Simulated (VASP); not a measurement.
Here is the system:

```xyz
4
Lattice="4.0792 0.0000 0.0000 0.0000 4.0792 0.0000 0.0000 0.0000 9.0630" Properties=species:S:1:pos:R:3 pbc="T T T"
Dy     0.0000     2.0396     0.0000
Dy     2.0396     0.0000     4.5315
Bi     0.0000     0.0000     2.2657
Bi     0.0000     0.0000     6.7972
```

These are PBEsol GGA, VASP's PBE PAW potentials (set 64) (plane waves; VASP) values and carry that method's errors. Settings: 480 eV cut-off, 6×6×4 Γ-centred mesh, Gaussian smearing of 0.050 eV, potentials Dy_3 Bi_d.

The 4f electrons are frozen in the core of the lanthanide potential, so 4f levels, which can set the real gap, and their magnetism are missing. Unless said otherwise, spin-orbit coupling is left out, though it shifts the bands of the heavy elements here.

Each row applies one change to this cell, which was relaxed at other settings and keeps the small stress of the first row; at a fixed cut-off the stress holds a Pulay part, so it need not integrate to ΔE exactly. Stress is in GPa, positive when the cell is compressed.

```
change                                                   ΔE (meV/atom)         σxx         σyy         σzz  largest shear component, with its sign (GPa)  largest force (eV/Å)
-------------------------------------------------------  -------------  ----------  ----------  ----------  --------------------------------------------  --------------------
none                                                               0.0        0.35        0.35       -0.54                                          0.00                 0.000
atom 3 (Bi) moved by -0.025 Å along x                              0.1        0.35        0.35       -0.53                                         -0.19                 0.071
uniaxial strain of +1.0 % along z                                  2.6        0.01        0.01       -1.67                                          0.00                 0.000
uniaxial strain of -1.5 % along z                                  1.4        0.90        0.90        1.29                                          0.00                 0.000
isotropic strain of +0.5 %                                         0.8       -0.12       -0.12       -1.43                                          0.00                 0.000
isotropic strain of -2.0 %                                        20.3        2.65        2.65        3.68                                          0.00                 0.000
atom 1 (Dy) moved by 0.150 Å along x                        (withheld)  (withheld)  (withheld)  (withheld)                                    (withheld)            (withheld)
biaxial strain of -1.5 % in the xy plane                    (withheld)  (withheld)  (withheld)  (withheld)                                    (withheld)            (withheld)
uniaxial strain of +3.0 % along y with the ions relaxed            2.5        0.00       -1.07       -1.46                                          0.00                 0.000
```

Task: What belongs in the gaps?

Result: 
- atom 1 (Dy) moved by 0.150 Å along x, ΔE (meV/atom): -4.9
- atom 1 (Dy) moved by 0.150 Å along x, σxx: 0.35
- atom 1 (Dy) moved by 0.150 Å along x, σyy: 0.22
- atom 1 (Dy) moved by 0.150 Å along x, σzz: -0.68
- atom 1 (Dy) moved by 0.150 Å along x, largest shear component, with its sign (GPa): 0.00
- atom 1 (Dy) moved by 0.150 Å along x, largest force (eV/Å): 0.257
- biaxial strain of -1.5 % in the xy plane, ΔE (meV/atom): 6.1
- biaxial strain of -1.5 % in the xy plane, σxx: 1.32
- biaxial strain of -1.5 % in the xy plane, σyy: 1.32
- biaxial strain of -1.5 % in the xy plane, σzz: 0.65
- biaxial strain of -1.5 % in the xy plane, largest shear component, with its sign (GPa): 0.00
- biaxial strain of -1.5 % in the xy plane, largest force (eV/Å): 0.000

Failed runs are left out, and for metals the shear rows, which the mesh's noise covers.

The structure was generated: DyBi was put into the PtS type (P4_2/mmc), which need not be its known phase. Its forces vanish by symmetry only: moving a Dy atom off its site lowers the energy, so this cell is a saddle and not a minimum, and the strained rows that keep the symmetry stay on it.
